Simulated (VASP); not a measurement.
All values below come from vdW-DF-cx, VASP's PBE PAW potentials (set 64) (plane waves; VASP 6.6.1).

VASP input:

**KPOINTS**
```
Automatic mesh
0
Gamma
5 5 8
0 0 0
```

**INCAR**
```
SYSTEM = ZnF2
PREC = Accurate
ENCUT = 520
EDIFF = 1E-7
NELM = 100
ALGO = Normal
LREAL = .FALSE.
LASPH = .TRUE.
ISMEAR = -5
GGA = CX
LUSE_VDW = .TRUE.
AGGAC = 0.0
LMAXMIX = 4
LWAVE = .FALSE.
LCHARG = .TRUE.
LORBIT = 11
NEDOS = 601
ISIF = 2
LEFG = .TRUE.
```

POSCAR:
```
ZnF2
1
    4.7312060821     0.0000000000     0.0000000000
    0.0000000000     4.7312060821     0.0000000000
    0.0000000000     0.0000000000     3.1539982565
Zn F
2 4
Direct
  0.0000000000   0.0000000000   0.0000000000
  0.5000000000   0.5000000000   0.5000000000
  0.3031217467   0.3031217467   0.0000000000
  0.8031217467   0.1968782533   0.5000000000
  0.1968782533   0.8031217467   0.5000000000
  0.6968782533   0.6968782533   0.0000000000
```

POTCAR, in this order: Zn F (PBE.64 set). Program: vasp_std.

Output

File OUTCAR:
```
 ion  position               nearest neighbor table
   1  0.000  0.000  0.000-   3 2.03   6 2.03   5 2.05   4 2.05   4 2.05   5 2.05
   2  0.500  0.500  0.500-   4 2.03   5 2.03   3 2.05   6 2.05   3 2.05   6 2.05
   3  0.303  0.303  0.000-   1 2.03   2 2.05   2 2.05
   4  0.803  0.197  0.500-   2 2.03   1 2.05   1 2.05
   5  0.197  0.803  0.500-   2 2.03   1 2.05   1 2.05
   6  0.697  0.697  0.000-   1 2.03   2 2.05   2 2.05
  LATTYP: Found a simple tetragonal cell.
 ALAT       =     4.7312060821
 C/A-ratio  =     0.6666372595
 Subroutine PRICEL returns:
 Original cell was already a primitive cell.
 Subroutine GETGRP returns: Found 16 space group operations
The static configuration has the point symmetry D_2h.
 The point group associated with its full space group is D_4h.
The dynamic configuration has the point symmetry D_2h.
 Subroutine INISYM returns: Found 16 space group operations
 Subroutine IBZKPT returns following result:
 Found     30 irreducible k-points:

 Following reciprocal coordinates:
            Coordinates               Weight
  0.000000  0.000000  0.000000      1.000000
  0.200000  0.000000  0.000000      4.000000
  0.400000  0.000000  0.000000      4.000000
...
```

OSZICAR:
```
       N       E                     dE             d eps       ncg     rms          rms(c)
DAV:   1     0.620386632452E+03    0.62039E+03   -0.27729E+04  1868   0.229E+03
DAV:   2     0.553701087208E+02   -0.56502E+03   -0.54351E+03  2074   0.540E+02
DAV:   3    -0.105595497728E+02   -0.65930E+02   -0.65558E+02  2168   0.195E+02
DAV:   4    -0.119950563859E+02   -0.14355E+01   -0.14342E+01  2084   0.313E+01
DAV:   5    -0.120084204965E+02   -0.13364E-01   -0.13363E-01  2175   0.293E+00    0.141E+01
DAV:   6    -0.944570841770E+01    0.25627E+01   -0.76445E+00  3011   0.470E+01    0.872E+00
DAV:   7    -0.957079295031E+01   -0.12508E+00   -0.21742E+00  1881   0.105E+01    0.540E+00
DAV:   8    -0.961194835049E+01   -0.41155E-01   -0.74807E-01  2981   0.191E+01    0.197E+00
DAV:   9    -0.954264287305E+01    0.69305E-01   -0.24646E-01  3243   0.157E+01    0.241E-01
DAV:  10    -0.954824841622E+01   -0.56055E-02   -0.66068E-02  2738   0.295E+00    0.264E-01
DAV:  11    -0.954773126390E+01    0.51715E-03   -0.51422E-03  2783   0.138E+00    0.118E-01
DAV:  12    -0.954785007349E+01   -0.11881E-03   -0.22733E-03  2111   0.413E-01    0.433E-02
DAV:  13    -0.954781876701E+01    0.31306E-04   -0.12034E-04  2611   0.173E-01    0.147E-02
DAV:  14    -0.954781790129E+01    0.86572E-06   -0.21403E-05  2975   0.922E-02    0.879E-03
DAV:  15    -0.954781717674E+01    0.72455E-06   -0.59478E-06  2154   0.254E-02    0.404E-03
DAV:  16    -0.954781707835E+01    0.98385E-07   -0.31717E-06  2177   0.204E-02    0.167E-03
DAV:  17    -0.954781705333E+01    0.25022E-07   -0.97114E-08  1294   0.727E-03
   1 F= -.95478171E+01 E0= -.95478171E+01  d E =0.000000E+00
```

### OUTCAR
```
------------------------ aborting loop because EDIFF is reached ----------------------------------------
  FORCE on cell =-STRESS in cart. coord.  units (eV):
  Direction    XX          YY          ZZ          XY          YZ          ZX
  --------------------------------------------------------------------------------------
  Total        0.0186402      0.0186402      0.0106922      0.0000000      0.0000000      0.0000000
  in kB        0.4230163      0.4230163      0.2426460      0.0000000      0.0000000      0.0000000
  external PRESSURE =       0.3628929 kB  Pullay stress =       0.0000000 kB
  volume of cell :       70.60
      direct lattice vectors                 reciprocal lattice vectors
     4.731206082  0.000000000  0.000000000     0.211362596  0.000000000  0.000000000
     0.000000000  4.731206082  0.000000000     0.000000000  0.211362596  0.000000000
     0.000000000  0.000000000  3.153998256     0.000000000  0.000000000  0.317057880
 POSITION                                       TOTAL-FORCE (eV/Angst)
 -----------------------------------------------------------------------------------
      0.00000      0.00000      0.00000        -0.000000      0.000000     -0.000000
      2.36560      2.36560      1.57700        -0.000000      0.000000     -0.000000
      1.43413      1.43413      0.00000         0.008604      0.008604      0.000000
      3.79973      0.93147      1.57700         0.008604     -0.008604     -0.000000
      0.93147      3.79973      1.57700        -0.008604      0.008604      0.000000
      3.29707      3.29707      0.00000        -0.008604     -0.008604     -0.000000
 -----------------------------------------------------------------------------------
    total drift:                               -0.000000      0.000000     -0.000000
  FREE ENERGIE OF THE ION-ELECTRON SYSTEM (eV)
  ---------------------------------------------------
  free  energy   TOTEN  =        -9.5478170533 eV

  energy  without entropy=       -9.5478170533  energy(sigma->0) =       -9.54781705

 total charge

# of ion       s       p       d       tot
------------------------------------------
    1        0.332   0.348   9.942  10.622
    2        0.332   0.348   9.942  10.622
    3        1.731   4.354   0.000   6.085
    4        1.731   4.354   0.000   6.085
    5        1.731   4.354   0.000   6.085
    6        1.731   4.354   0.000   6.085
--------------------------------------------------
tot          7.587  18.113  19.885  45.585

 Electric field gradients after diagonalization (V/A^2)
 (convention: |V_zz| > |V_xx| > |V_yy|)
----------------------------------------------------------------------
 ion       V_xx      V_yy      V_zz     asymmetry (V_yy - V_xx)/ V_zz
----------------------------------------------------------------------
   1     -12.452    -9.744    22.197       0.122
   2     -12.452    -9.744    22.197       0.122
   3      64.693    27.131   -91.824       0.409
   4      64.693    27.131   -91.824       0.409
   5      64.693    27.131   -91.824       0.409
   6      64.693    27.131   -91.824       0.409
```
(Selected blocks of OUTCAR.)

The compound is ZnF2 in the rutile structure. It was relaxed first.
